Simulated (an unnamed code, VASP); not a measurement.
# WSeS: VASP beside the unnamed code

One calculation is typed for both programs; each brings its own data sets. How far apart do they land? The cell is taken from a series of runs on this material, whose earlier steps may have relaxed, scaled, displaced or heated it; both programs get it as it stands.

Method: plane waves, with VASP 6.6.1 beside it; PBEsol, in the unnamed code.

## 1. The structure

The cell holds 3 atoms: 1 W, 1 S and 1 Se. Cell: a = 3.111 Å, b = 3.183 Å, c = 30.400 Å, α = 90.0°, β = 90.0°, γ = 119.3°. Vacuum lies along c.

Coordinates:

```cif
data_structure
_symmetry_space_group_name_H-M 'P 1'
_symmetry_Int_Tables_number 1
_cell_length_a 3.1108
_cell_length_b 3.1832
_cell_length_c 30.4000
_cell_angle_alpha 90.000
_cell_angle_beta 90.000
_cell_angle_gamma 119.250
_cell_volume 262.65
loop_
_atom_site_label
_atom_site_type_symbol
_atom_site_fract_x
_atom_site_fract_y
_atom_site_fract_z
_atom_site_occupancy
W1 W 0.33463 0.66927 0.32975 1
S2 S 0.66590 0.33181 0.38078 1
Se3 Se 0.66613 0.33226 0.27301 1
```

## 2. VASP: zone-centre phonons, PBEsol, pair 1

Second derivatives magnify differences that forces hide, and they need a tight electronic threshold.

Lines of VASP's logs that name or quote its potential files are left out.

Input file INCAR:

```
SYSTEM = WSeS
PREC = Accurate
ENCUT = 600
EDIFF = 1E-08
NELM = 120
ISMEAR = 0
SIGMA = 0.01
LREAL = .FALSE.
ALGO = Normal
GGA = PS
NBANDS = 15
LASPH = .TRUE.
LORBIT = 11
LWAVE = .FALSE.
LCHARG = .FALSE.
ISIF = 2
IBRION = 8
GGA_COMPAT = .FALSE.
EFERMI = MIDGAP
NELMDL = -8
KPAR = 2
```

Input file POSCAR:

```
WSeS
1.0
    3.1107863319      0.0000000000      0.0000000000
   -1.5553931659      2.7773401950      0.0000000000
    0.0000000000      0.0000000000     30.4000000000
W S Se
1 1 1
Direct
    0.3346335294      0.6692670587      0.3297548779
    0.6659029702      0.3318059404      0.3807832388
    0.6661301671      0.3322603342      0.2730145148
```

Input file KPOINTS:

```
Automatic mesh
0
Gamma
12 12 1
0 0 0
```

PAW data sets: W, S and Se (PBE family, release 64).

Launch:

```bash
> mpirun -np 2 vasp_std
```

Numbers of over 12 decimals in the logs are rounded to 6 here.

Log:

```text
[banner, memory and clock lines left out]
running    2 mpi-ranks, on    1 nodes
 distrk:  each k-point on    1 cores,    2 groups
 distr:  one band on    1 cores,    1 groups

 POSCAR found type information on POSCAR W S Se
 POSCAR found :  3 types and       3 ions
|                                                                             |
|               ----> ADVICE to this user running VASP <----                  |
|                                                                             |
|     You enforced a specific xc type in the INCAR file but a different       |
|     [... a line on the potential file left out ...]
|     I HOPE YOU KNOW WHAT YOU ARE DOING!                                     |
|                                                                             |

 LDA part: xc-table for (Slater+PW92), standard interpolation
 POSCAR, INCAR and KPOINTS ok, starting setup
 FFT: planning ... GRIDC
 FFT: planning ... GRID_SOFT
 FFT: planning ... GRID
 WAVECAR not read
 entering main loop
       N       E                     dE             d eps       ncg     rms          rms(c)
DAV:   1     0.143714880388E+03    0.14371E+03   -0.61073E+03  1290   0.946E+02
DAV:   2    -0.718934233259E+01   -0.15090E+03   -0.13921E+03  2213   0.165E+02
DAV:   3    -0.250222998899E+02   -0.17833E+02   -0.17699E+02  1801   0.724E+01
DAV:   4    -0.253930906622E+02   -0.37079E+00   -0.36897E+00  1699   0.130E+01
DAV:   5    -0.254016319768E+02   -0.85413E-02   -0.85367E-02  1768   0.183E+00
DAV:   6    -0.254019654284E+02   -0.33345E-03   -0.33344E-03  1842   0.365E-01
DAV:   7    -0.254019750766E+02   -0.96482E-05   -0.96479E-05  1811   0.593E-02
DAV:   8    -0.254019755667E+02   -0.49007E-06   -0.49000E-06  1865   0.129E-02    0.269E+01
DAV:   9    -0.244695236302E+02    0.93245E+00   -0.22937E+00  2012   0.112E+01    0.116E+01
DAV:  10    -0.243232242493E+02    0.14630E+00   -0.11299E+00  1675   0.795E+00    0.543E+00
DAV:  11    -0.242439363395E+02    0.79288E-01   -0.17884E-01  1598   0.378E+00    0.843E-01
DAV:  12    -0.242432199620E+02    0.71638E-03   -0.31954E-02  1794   0.119E+00    0.498E-01
DAV:  13    -0.242411116252E+02    0.21083E-02   -0.84313E-03  1752   0.663E-01    0.159E-01
DAV:  14    -0.242410896789E+02    0.21946E-04   -0.83690E-04  1794   0.233E-01    0.554E-02
[...]
DAV:  25    -0.242416955425E+02   -0.33709E-05   -0.87627E-08  1657   0.757E-04    0.161E-04
DAV:  26    -0.242416971708E+02   -0.16283E-05   -0.29799E-08  1507   0.420E-04    0.178E-04
DAV:  27    -0.242416976718E+02   -0.50103E-06   -0.29623E-09  1511   0.176E-04    0.939E-05
DAV:  28    -0.242416980010E+02   -0.32920E-06   -0.24473E-09  1369   0.182E-04    0.453E-05
DAV:  29    -0.242416980618E+02   -0.60786E-07    0.17528E-10  1394   0.908E-05    0.603E-05
DAV:  30    -0.242416980842E+02   -0.22448E-07    0.53586E-10  1422   0.344E-05    0.139E-05
DAV:  31    -0.242416980959E+02   -0.11632E-07    0.58143E-10  1114   0.246E-05    0.717E-06
DAV:  32    -0.242416980973E+02   -0.13854E-08    0.61657E-10  1345   0.127E-05
   1 F= -.24241698E+02 E0= -.24241698E+02  d E =0.000000E+00
 Linear response reoptimize wavefunctions to high precision
DAV:   1    -0.242416980982E+02   -0.92700E-09    0.62522E-10  1282   0.615E-06
DAV:   2    -0.242416980982E+02   -0.45475E-11    0.63414E-10  1401   0.242E-06
 Linear response DOF=           9
 Linear response progress:
  Degree of freedom:   1/  9
       N       E                     dE             d eps       ncg     rms          rms(c)
RMM:   1    -0.115290343338E+00   -0.11529E+00   -0.10607E-01  4065   0.181E+00
RMM:   2    -0.110390526675E+00    0.48998E-02   -0.33994E-03  3465   0.366E-01    0.175E-01
RMM:   3    -0.109768075657E+00    0.62245E-03   -0.36396E-04  3520   0.102E-01    0.104E-01
RMM:   4    -0.109538530761E+00    0.22954E-03   -0.42908E-04  3453   0.122E-01    0.148E-02
RMM:   5    -0.109578179463E+00   -0.39649E-04   -0.68135E-06  3922   0.167E-02    0.309E-03
[...]
RMM:  10    -0.152776291622E+00    0.12607E-06    0.12076E-10  2344   0.176E-04    0.103E-04
RMM:  11    -0.152776198059E+00    0.93563E-07   -0.30042E-10  2333   0.376E-04    0.636E-05
RMM:  12    -0.152776260608E+00   -0.62549E-07    0.44044E-08  2394   0.116E-04    0.434E-05
RMM:  13    -0.152776321606E+00   -0.60998E-07    0.12393E-07  2418   0.121E-04    0.183E-05
RMM:  14    -0.152776376299E+00   -0.54693E-07    0.20326E-07  2518   0.713E-05    0.139E-05
RMM:  15    -0.152776364251E+00    0.12048E-07    0.10671E-07  2571   0.786E-05    0.103E-05
RMM:  16    -0.152776377748E+00   -0.13496E-07    0.95339E-08  2566   0.292E-05    0.450E-06
RMM:  17    -0.152776364880E+00    0.12868E-07    0.28281E-09  2603   0.375E-05    0.295E-06
RMM:  18    -0.152776366802E+00   -0.19217E-08    0.47373E-08  2276   0.741E-06    0.131E-06
 first order change of Fermi-energy  -0.97592E+00
 force on displaced ion       1 direction 3 :   0.000   0.086 -32.291
 Linear response progress:
  Degree of freedom:   4/  9
       N       E                     dE             d eps       ncg     rms          rms(c)
RMM:   1    -0.930747004625E-01   -0.93075E-01    0.60198E-03  5329   0.205E+00
RMM:   2    -0.914831222248E-01    0.15916E-02   -0.22975E-03  3585   0.374E-01    0.130E-01
[...]
RMM:  11    -0.931621313062E-01    0.17629E-06   -0.21589E-08  2331   0.420E-05    0.263E-05
RMM:  12    -0.931621306369E-01    0.66937E-09   -0.26662E-08  2445   0.112E-05    0.915E-06
 first order change of Fermi-energy   0.33675E+00
 force on displaced ion       2 direction 2 :  -0.000 -10.688   0.497
 Linear response progress:
  Degree of freedom:   6/  9
       N       E                     dE             d eps       ncg     rms          rms(c)
RMM:   1    -0.161522514247E+00   -0.16152E+00    0.25590E-02  3101   0.215E+00
RMM:   2    -0.158224802184E+00    0.32977E-02   -0.32442E-03  2096   0.419E-01    0.367E-01
RMM:   3    -0.158125604366E+00    0.99198E-04   -0.47587E-04  2188   0.131E-01    0.269E-01
RMM:   4    -0.158314687248E+00   -0.18908E-03   -0.35472E-04  2170   0.865E-02    0.516E-02
RMM:   5    -0.158260764483E+00    0.53923E-04   -0.15178E-04  2145   0.604E-02    0.171E-02
RMM:   6    -0.158254153499E+00    0.66110E-05   -0.47462E-06  2177   0.132E-02    0.465E-03
RMM:   7    -0.158251914912E+00    0.22386E-05   -0.45635E-07  2351   0.367E-03    0.239E-03
RMM:   8    -0.158257201268E+00   -0.52864E-05   -0.30274E-08  2330   0.888E-04    0.112E-03
RMM:   9    -0.158262775847E+00   -0.55746E-05   -0.22400E-08  2240   0.620E-04    0.266E-04
RMM:  10    -0.158265037963E+00   -0.22621E-05   -0.17139E-08  2300   0.385E-04    0.378E-04
RMM:  11    -0.158267417141E+00   -0.23792E-05   -0.33789E-08  2375   0.426E-04    0.156E-04
RMM:  12    -0.158269043679E+00   -0.16265E-05   -0.86081E-08  2454   0.275E-04    0.722E-05
RMM:  13    -0.158269513520E+00   -0.46984E-06   -0.18632E-07  2465   0.131E-04    0.347E-05
RMM:  14    -0.158269620687E+00   -0.10717E-06    0.32872E-08  2530   0.163E-04    0.312E-05
RMM:  15    -0.158269615658E+00    0.50297E-08    0.12899E-08  2496   0.479E-05    0.112E-05
 first order change of Fermi-energy   0.24924E+00
 force on displaced ion       2 direction 3 :   0.000   0.498 -18.454
 Linear response progress:
  Degree of freedom:   7/  9
       N       E                     dE             d eps       ncg     rms          rms(c)
RMM:   1    -0.681046075763E-01   -0.68105E-01    0.28851E-02  5278   0.145E+00
RMM:   2    -0.670582565683E-01    0.10464E-02   -0.17241E-03  3651   0.285E-01    0.914E-02
RMM:   3    -0.671520051507E-01   -0.93749E-04   -0.65843E-05  3709   0.435E-02    0.551E-02
RMM:   4    -0.673074799165E-01   -0.15547E-03   -0.27604E-05  3800   0.308E-02    0.648E-03
RMM:   5    -0.672745034542E-01    0.32976E-04   -0.11020E-06  3883   0.614E-03    0.194E-03
RMM:   6    -0.672647303488E-01    0.97731E-05   -0.10114E-07  4017   0.171E-03    0.495E-04
RMM:   7    -0.672678683280E-01   -0.31380E-05   -0.30032E-08  3871   0.684E-04    0.158E-04
RMM:   8    -0.672674641809E-01    0.40415E-06   -0.38007E-08  4098   0.142E-04    0.265E-05
RMM:   9    -0.672672588833E-01    0.20530E-06   -0.18929E-08  4090   0.378E-05    0.124E-05
RMM:  10    -0.672671780949E-01    0.80788E-07   -0.37289E-09  4134   0.140E-05    0.274E-06
RMM:  11    -0.672671714032E-01    0.66917E-08   -0.52170E-09  3921   0.493E-06    0.204E-06
 first order change of Fermi-energy  -0.10298E-03
 force on displaced ion       3 direction 1 :  -9.528  -0.001  -0.001
 Linear response progress:
  Degree of freedom:   8/  9
       N       E                     dE             d eps       ncg     rms          rms(c)
RMM:   1    -0.691943389458E-01   -0.69194E-01    0.33769E-02  3033   0.147E+00
RMM:   2    -0.682859468147E-01    0.90839E-03   -0.17546E-03  2115   0.287E-01    0.938E-02
RMM:   3    -0.683836711602E-01   -0.97724E-04   -0.69071E-05  2157   0.444E-02    0.565E-02
RMM:   4    -0.685466105167E-01   -0.16294E-03   -0.30632E-05  2211   0.322E-02    0.730E-03
RMM:   5    -0.685250828464E-01    0.21528E-04   -0.18489E-06  2300   0.638E-03    0.418E-03
RMM:   6    -0.685023329698E-01    0.22750E-04   -0.32165E-07  2209   0.350E-03    0.702E-04
RMM:   7    -0.685025061727E-01   -0.17320E-06   -0.56545E-09  2367   0.646E-04    0.313E-04
RMM:   8    -0.685044579535E-01   -0.19518E-05   -0.92413E-09  2152   0.380E-04    0.756E-05
RMM:   9    -0.685042147645E-01    0.24319E-06    0.40564E-09  2432   0.910E-05    0.238E-05
RMM:  10    -0.685039865766E-01    0.22819E-06   -0.51346E-09  2277   0.287E-05    0.816E-06
RMM:  11    -0.685039562108E-01    0.30366E-07   -0.12209E-08  2400   0.106E-05    0.223E-06
RMM:  12    -0.685039602944E-01   -0.40836E-08   -0.24588E-09  2166   0.506E-06    0.124E-06
 first order change of Fermi-energy   0.35867E+00
 force on displaced ion       3 direction 2 :  -0.000  -9.233  -0.410
 Linear response progress:
  Degree of freedom:   9/  9
       N       E                     dE             d eps       ncg     rms          rms(c)
RMM:   1    -0.136548042639E+00   -0.13655E+00    0.71622E-02  3010   0.159E+00
RMM:   2    -0.134936731655E+00    0.16113E-02   -0.28955E-03  2094   0.368E-01    0.290E-01
RMM:   3    -0.134798174385E+00    0.13856E-03   -0.35630E-04  2197   0.111E-01    0.229E-01
RMM:   4    -0.134904185889E+00   -0.10601E-03   -0.35374E-04  2179   0.845E-02    0.485E-02
RMM:   5    -0.134855165481E+00    0.49020E-04   -0.11280E-04  2111   0.529E-02    0.121E-02
RMM:   6    -0.134850435514E+00    0.47300E-05   -0.59056E-06  2245   0.146E-02    0.218E-03
RMM:   7    -0.134852751673E+00   -0.23162E-05   -0.25346E-07  2255   0.294E-03    0.130E-03
RMM:   8    -0.134855825858E+00   -0.30742E-05   -0.33992E-08  2312   0.767E-04    0.831E-04
RMM:   9    -0.134862488544E+00   -0.66627E-05   -0.93110E-08  2168   0.118E-03    0.369E-04
RMM:  10    -0.134867792062E+00   -0.53035E-05   -0.14809E-07  2419   0.979E-04    0.259E-04
RMM:  11    -0.134869657092E+00   -0.18650E-05   -0.32027E-08  2448   0.437E-04    0.100E-04
RMM:  12    -0.134871637190E+00   -0.19801E-05   -0.62840E-08  2519   0.482E-04    0.645E-05
RMM:  13    -0.134871715385E+00   -0.78195E-07   -0.38256E-08  2554   0.275E-04    0.470E-05
RMM:  14    -0.134871858498E+00   -0.14311E-06    0.14095E-07  2558   0.186E-04    0.224E-05
RMM:  15    -0.134871880799E+00   -0.22301E-07    0.16623E-07  2567   0.941E-05    0.130E-05
RMM:  16    -0.134871931291E+00   -0.50492E-07   -0.14179E-08  2559   0.642E-05    0.917E-06
RMM:  17    -0.134871944717E+00   -0.13427E-07    0.23194E-08  2502   0.293E-05    0.331E-06
RMM:  18    -0.134871948474E+00   -0.37565E-08   -0.85305E-09  2348   0.132E-05    0.184E-06
 first order change of Fermi-energy   0.72555E+00
 force on displaced ion       3 direction 3 :  -0.000  -0.412 -17.259
 Linear response finished
```

OUTCAR, selected parts (step 2):

```text
ion  position               nearest neighbor table
   1  0.335  0.669  0.330-   2 2.39   2 2.39   2 2.41   3 2.50   3 2.50   3 2.52
   2  0.666  0.332  0.381-   1 2.39   1 2.39   1 2.41
   3  0.666  0.332  0.273-   1 2.50   1 2.50   1 2.52

  LATTYP: Found a base centered orthorhombic cell.
 ALAT       =     3.1107863319
 B/A-ratio  =     1.7856193892
 C/A-ratio  =     9.7724487498

 Subroutine GETGRP returns: Found  2 space group operations
 (whereof  2 operations were pure point group operations)

The static configuration has the point symmetry C_1h.

 Found     43 irreducible k-points:

   k-points           NKPTS =     43   k-points in BZ     NKDIM =     43   number of bands    NBANDS=     15

   dimension x,y,z NGX =    28 NGY =   28 NGZ =  250
   dimension x,y,z NGXF=    56 NGYF=   56 NGZF=  500

   ENCUT  =  600.0 eV  44.10 Ry    6.64 a.u.   6.21  6.36 60.72*2*pi/ulx,y,z

   NELECT =      18.0000    total number of electrons

 k-points in reciprocal lattice and weights: Automatic mesh
   0.00000000  0.00000000  0.00000000       0.007
   0.08333333  0.00000000  0.00000000       0.028
   0.16666667  0.00000000  0.00000000       0.028
   0.25000000  0.00000000  0.00000000       0.028
   0.33333333  0.00000000  0.00000000       0.028
   0.41666667  0.00000000  0.00000000       0.028
   0.50000000  0.00000000  0.00000000       0.014
   0.00000000  0.08333333  0.00000000       0.014
   0.08333333  0.08333333  0.00000000       0.028
[...]
0.16666667  0.41666667  0.00000000       0.014
   0.00000000  0.50000000  0.00000000       0.007

 average (electrostatic) potential at core
       1 -48.2823       2 -94.4902       3 -61.1299

  Total        2.5121123      0.3155741     -0.0402036      0.0000000      0.0003633      0.0000000
  in kB       15.3241638      1.9250369     -0.2452464      0.0000000      0.0022164      0.0000000
  external PRESSURE =       5.6679848 kB  Pullay stress =       0.0000000 kB

  energy-cutoff  :      600.00
  volume of cell :      262.65
      direct lattice vectors                 reciprocal lattice vectors
     3.110786332  0.000000000  0.000000000     0.321462130  0.180028360  0.000000000
    -1.555393166  2.777340195  0.000000000     0.000000000  0.360056720  0.000000000
     0.000000000  0.000000000 30.400000000     0.000000000  0.000000000  0.032894737

 POSITION                                       TOTAL-FORCE (eV/Angst)
 -----------------------------------------------------------------------------------
      0.00000      1.85878     10.02455         0.000000      0.002635      0.016163
      1.55539      0.92154     11.57581        -0.000000     -0.001313     -0.018690
      1.55539      0.92280      8.29964        -0.000000     -0.001322      0.002527
 -----------------------------------------------------------------------------------
    total drift:                               -0.000000      0.000027      0.000008

 Eigenvectors and eigenvalues of the dynamical matrix
 ----------------------------------------------------

   1 f  =   12.830476 THz    80.616261 2PiTHz  427.978627 cm-1    53.062563 meV
             X         Y         Z           dx          dy          dz
      0.000000  1.858782 10.024548     0.000000    0.025065   -0.411054
      1.555393  0.921538 11.575810    -0.000000   -0.060823    0.907933
      1.555393  0.922800  8.299641    -0.000000    0.000577    0.048612

   2 f  =   10.209705 THz    64.149467 2PiTHz  340.559092 cm-1    42.223927 meV
             X         Y         Z           dx          dy          dz
      0.000000  1.858782 10.024548     0.463308    0.000000    0.000000
      1.555393  0.921538 11.575810    -0.873338   -0.000000   -0.000000
      1.555393  0.922800  8.299641    -0.150421   -0.000000   -0.000000

   3 f  =   10.011993 THz    62.907207 2PiTHz  333.964138 cm-1    41.406257 meV
             X         Y         Z           dx          dy          dz
      0.000000  1.858782 10.024548    -0.000000    0.462691    0.036289
      1.555393  0.921538 11.575810     0.000000   -0.870941   -0.053453
      1.555393  0.922800  8.299641     0.000000   -0.150834   -0.021294

   4 f  =    8.527749 THz    53.581426 2PiTHz  284.455082 cm-1    35.267919 meV
             X         Y         Z           dx          dy          dz
      0.000000  1.858782 10.024548     0.000000    0.008476    0.453470
      1.555393  0.921538 11.575810    -0.000000    0.034781    0.253097
      1.555393  0.922800  8.299641    -0.000000   -0.034983   -0.853113

   5 f  =    6.183227 THz    38.850361 2PiTHz  206.250250 cm-1    25.571760 meV
             X         Y         Z           dx          dy          dz
      0.000000  1.858782 10.024548    -0.402264   -0.000000    0.000000
      1.555393  0.921538 11.575810    -0.358497   -0.000000    0.000000
      1.555393  0.922800  8.299641     0.842415    0.000000   -0.000000

   6 f  =    6.083413 THz    38.223212 2PiTHz  202.920820 cm-1    25.158964 meV
             X         Y         Z           dx          dy          dz
      0.000000  1.858782 10.024548    -0.000000    0.402294   -0.025673
      1.555393  0.921538 11.575810    -0.000000    0.357452   -0.000355
      1.555393  0.922800  8.299641     0.000000   -0.841535    0.039327

   7 f/i=    0.000451 THz     0.002836 2PiTHz    0.015056 cm-1     0.001867 meV
             X         Y         Z           dx          dy          dz
      0.000000  1.858782 10.024548     0.789639   -0.000000    0.000000
      1.555393  0.921538 11.575810     0.329789   -0.000000    0.000000
      1.555393  0.922800  8.299641     0.517407   -0.000000    0.000000

   8 f/i=    0.000614 THz     0.003858 2PiTHz    0.020481 cm-1     0.002539 meV
             X         Y         Z           dx          dy          dz
      0.000000  1.858782 10.024548     0.000000    0.154233   -0.774361
      1.555393  0.921538 11.575810     0.000000    0.064416   -0.323414
      1.555393  0.922800  8.299641     0.000000    0.101134   -0.507546

   9 f/i=    0.001184 THz     0.007438 2PiTHz    0.039485 cm-1     0.004896 meV
             X         Y         Z           dx          dy          dz
      0.000000  1.858782 10.024548     0.000000    0.774331    0.154235
      1.555393  0.921538 11.575810     0.000000    0.323467    0.064382
      1.555393  0.922800  8.299641     0.000000    0.507558    0.101152

 ELASTIC MODULI CONTR FROM IONIC RELAXATION (kBar)
 Direction    XX          YY          ZZ          XY          YZ          ZX
 --------------------------------------------------------------------------------
 XX        -104.3954    -82.0078   -241.3000     -0.0000      5.8261      0.0000
 YY         -82.0078   -110.4341   -251.2094     -0.0000     -4.9523     -0.0000
 ZZ        -241.3000   -251.2094   -640.8717     -0.0000     -0.1805     -0.0000
 XY          -0.0000     -0.0000     -0.0000    -11.7384     -0.0000      7.3440
 YZ           5.8261     -4.9523     -0.1805     -0.0000   -317.0991     -0.0000
 ZX           0.0000     -0.0000     -0.0000      7.3440     -0.0000   -295.8519
 --------------------------------------------------------------------------------
```

This run has no spin polarisation, so a moment on W, if there is one, isn't seen.

(Continued in part 2 of 2.)

[Lines on the potential files, build, host, timing and source positions are cut from VASP's logs without a mark.]

[Logs are printed without paths, hosts, clocks, repeated set-up lines and the standing remarks that a program may print on its own settings, such as how far it seeks lower states.]

[Hosts, paths, dates, database ids (printed as entryN), source tags and the programs' standing remarks are cut or masked in the printed files.]

[VASP runs that did not converge can be left out without a line of their own.]
